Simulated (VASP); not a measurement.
Computed with PBEsol GGA, VASP's PBE PAW potentials (set 64) (plane waves; VASP 6.6.1).

A VASP calculation is set up with these files.

### POSCAR
```
TeO2
1
    4.8142841650     0.0000000000     0.0000000000
   -0.0000000000     4.8142841650     0.0000000000
    0.0000000000     0.0000000000     7.4405538349
Te O
4 8
Direct
  0.9829234472   0.9829234472   0.5000000000
  0.5170765528   0.4829234472   0.7500000000
  0.0170765528   0.0170765528   0.0000000000
  0.4829234472   0.5170765528   0.2500000000
  0.7503030480   0.8588889026   0.3065849131
  0.6411110974   0.2503030480   0.5565849131
  0.2496969520   0.1411110974   0.8065849131
  0.3588889026   0.7496969520   0.0565849131
  0.2503030480   0.6411110974   0.4434150869
  0.1411110974   0.2496969520   0.1934150869
  0.7496969520   0.3588889026   0.9434150869
  0.8588889026   0.7503030480   0.6934150869
```

### INCAR
```
ALGO  =  Normal
EDIFF  =  1E-7
ENCUT  =  520
GGA  =  PS
ISIF  =  2
ISMEAR  =  -5
LASPH  =  .TRUE.
LCHARG  =  .TRUE.
LEFG  =  .TRUE.
LMAXMIX  =  4
LORBIT  =  11
LREAL  =  .FALSE.
LWAVE  =  .FALSE.
NEDOS  =  601
NELM  =  100
PREC  =  Accurate
SYSTEM  =  TeO2
```

KPOINTS:
```
Regular mesh
0
G
5 5 4
0 0 0
```

POTCAR, in this order: Te O (PBE.64 set). Program: vasp_std.

Output of the run:

**OSZICAR**
```
       N       E                     dE             d eps       ncg     rms          rms(c)
DAV:   1     0.484898009207E+03    0.48490E+03   -0.35790E+04  1548   0.152E+03
DAV:   2    -0.424140745397E+02   -0.52731E+03   -0.51982E+03  1993   0.315E+02
DAV:   3    -0.811108958546E+02   -0.38697E+02   -0.38463E+02  1786   0.940E+01
DAV:   4    -0.819613868605E+02   -0.85049E+00   -0.84811E+00  2133   0.134E+01
DAV:   5    -0.819723784529E+02   -0.10992E-01   -0.10983E-01  1845   0.163E+00    0.519E+01
DAV:   6    -0.688485610357E+02    0.13124E+02   -0.73503E+01  1626   0.401E+01    0.260E+01
DAV:   7    -0.687141385308E+02    0.13442E+00   -0.61341E+00  1824   0.120E+01    0.252E+01
DAV:   8    -0.686740684423E+02    0.40070E-01   -0.34598E-01  1960   0.319E+00    0.133E+01
DAV:   9    -0.686500572610E+02    0.24011E-01   -0.23832E-01  1845   0.222E+00    0.204E+00
DAV:  10    -0.686444046393E+02    0.56526E-02   -0.29351E-02  1784   0.850E-01    0.316E+00
DAV:  11    -0.686442808577E+02    0.12378E-03   -0.35705E-03  1832   0.273E-01    0.805E-01
DAV:  12    -0.686443000252E+02   -0.19167E-04   -0.24069E-04  1872   0.799E-02    0.406E-01
DAV:  13    -0.686441883945E+02    0.11163E-03   -0.23785E-04  1781   0.752E-02    0.780E-02
DAV:  14    -0.686441834935E+02    0.49010E-05   -0.40936E-05  1816   0.260E-02    0.113E-01
DAV:  15    -0.686441815111E+02    0.19824E-05   -0.86502E-06  1802   0.141E-02    0.741E-02
DAV:  16    -0.686441819941E+02   -0.48293E-06   -0.87957E-07  1840   0.446E-03    0.610E-02
DAV:  17    -0.686441826247E+02   -0.63062E-06   -0.15718E-07  1008   0.209E-03    0.317E-02
DAV:  18    -0.686441829256E+02   -0.30093E-06   -0.24865E-07  1104   0.224E-03    0.116E-02
DAV:  19    -0.686441829537E+02   -0.28089E-07   -0.17411E-08   936   0.662E-04
   1 F= -.68644183E+02 E0= -.68644183E+02  d E =0.000000E+00
```

OUTCAR:
```
------------------------ aborting loop because EDIFF is reached ----------------------------------------
  FORCE on cell =-STRESS in cart. coord.  units (eV):
  Direction    XX          YY          ZZ          XY          YZ          ZX
  --------------------------------------------------------------------------------------
  Total        0.0583918      0.0583918      0.1839200      0.0000000      0.0000000      0.0000000
  in kB        0.5424925      0.5424925      1.7087199      0.0000000      0.0000000      0.0000000
  external PRESSURE =       0.9312350 kB  Pullay stress =       0.0000000 kB
  volume of cell :      172.45
      direct lattice vectors                 reciprocal lattice vectors
     4.814284165  0.000000000  0.000000000     0.207715200  0.000000000  0.000000000
     0.000000000  4.814284165  0.000000000     0.000000000  0.207715200  0.000000000
     0.000000000  0.000000000  7.440553835     0.000000000  0.000000000  0.134398597
 POSITION                                       TOTAL-FORCE (eV/Angst)
 -----------------------------------------------------------------------------------
      4.73207      4.73207      3.72028        -0.012402     -0.012402      0.000000
      2.48935      2.32493      5.58042         0.012402     -0.012402      0.000000
      0.08221      0.08221      0.00000         0.012402      0.012402      0.000000
      2.32493      2.48935      1.86014        -0.012402      0.012402      0.000000
      3.61217      4.13494      2.28116         0.003902     -0.005016     -0.008709
      3.08649      1.20503      4.14130         0.005016      0.003902     -0.008709
      1.20211      0.67935      6.00144        -0.003902      0.005016     -0.008709
      1.72779      3.60925      0.42102        -0.005016     -0.003902     -0.008709
      1.20503      3.08649      3.29925         0.003902      0.005016      0.008709
      0.67935      1.20211      1.43912         0.005016     -0.003902      0.008709
      3.60925      1.72779      7.01953        -0.003902     -0.005016      0.008709
      4.13494      3.61217      5.15939        -0.005016      0.003902      0.008709
 -----------------------------------------------------------------------------------
    total drift:                                0.000000     -0.000000      0.000000
  FREE ENERGIE OF THE ION-ELECTRON SYSTEM (eV)
  ---------------------------------------------------
  free  energy   TOTEN  =       -68.6441829537 eV

  energy  without entropy=      -68.6441829537  energy(sigma->0) =      -68.64418295

 total charge

# of ion       s       p       d       tot
------------------------------------------
    1        1.471   1.426   0.245   3.141
    2        1.471   1.426   0.245   3.141
    3        1.471   1.426   0.245   3.141
    4        1.471   1.426   0.245   3.141
    5        1.578   3.432   0.000   5.010
    6        1.578   3.432   0.000   5.010
    7        1.578   3.432   0.000   5.010
    8        1.578   3.432   0.000   5.010
    9        1.578   3.432   0.000   5.010
   10        1.578   3.432   0.000   5.010
   11        1.578   3.432   0.000   5.010
   12        1.578   3.432   0.000   5.010
--------------------------------------------------
tot         18.507  33.156   0.978  52.641

 Electric field gradients after diagonalization (V/A^2)
 (convention: |V_zz| > |V_xx| > |V_yy|)
----------------------------------------------------------------------
 ion       V_xx      V_yy      V_zz     asymmetry (V_yy - V_xx)/ V_zz
----------------------------------------------------------------------
   1     262.569   133.031  -395.600       0.327
   2     262.569   133.031  -395.600       0.327
   3     262.569   133.031  -395.600       0.327
   4     262.569   133.031  -395.600       0.327
   5     -89.151   -28.657   117.808       0.513
   6     -89.151   -28.657   117.808       0.513
   7     -89.151   -28.657   117.808       0.513
   8     -89.151   -28.657   117.808       0.513
   9     -89.151   -28.657   117.808       0.513
  10     -89.151   -28.657   117.808       0.513
  11     -89.151   -28.657   117.808       0.513
  12     -89.151   -28.657   117.808       0.513
```
(Selected blocks of OUTCAR.)

The structure comes from a computed database's TeO2 entry (P4_12_12); how it stands against other phases isn't given here. It was relaxed first.
